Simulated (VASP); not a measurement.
VASP runs on NaH (rock salt) share one base input (PBE GGA, plane waves, VASP's PBE PAW potentials (set 64)) and change the settings named in each case.

INCAR:
```
SYSTEM = NaH
PREC = Accurate; ENCUT = 400; LREAL = .FALSE.
LASPH = .TRUE.
EDIFF = 1E-6; NELM = 100; ALGO = Normal
ISMEAR = 0; SIGMA = 0.05
GGA = PE
ISIF = 2
LWAVE = .FALSE.; LCHARG = .FALSE.
```

POSCAR:
```
NaH
2.440
  0.0000000000   1.0000000000   1.0000000000
  1.0000000000   0.0000000000   1.0000000000
  1.0000000000   1.0000000000   0.0000000000
Na H
1 1
Cartesian
  0.0000000000   0.0000000000   0.0000000000
  1.0000000000   1.0000000000   1.0000000000
```

KPOINTS:
```
Automatic mesh
0
Gamma
8 8 8
0 0 0
```

POTCAR, in this order: Na_pv H (PBE.64 set). Program: vasp_std.

```tsv
change	E(σ→0) (eV/atom)	pressure (GPa)	gap on the mesh (eV)	plane waves
base run	-2.5419	-1.11	3.71	544
ENCUT = 200	-2.3783	-30.91	3.66	200
ENCUT = 250	-2.5308	-4.94	3.69	273
ENCUT = 300	-2.5389	-1.43	3.70	360
ENCUT = 350	-2.5409	-1.20	3.71	445
ENCUT = 600	-2.5432	-0.64	3.71	982
ENCUT = 700	-2.5431	-0.64	3.71	1243
```
  The pressure carries a Pulay error in the base run (ENCUT = 400) and in all runs with a lower cutoff; the pressure settles at -0.64 GPa by ENCUT = 600.

The compound is NaH in the rock salt structure. The cell was not relaxed at this level.
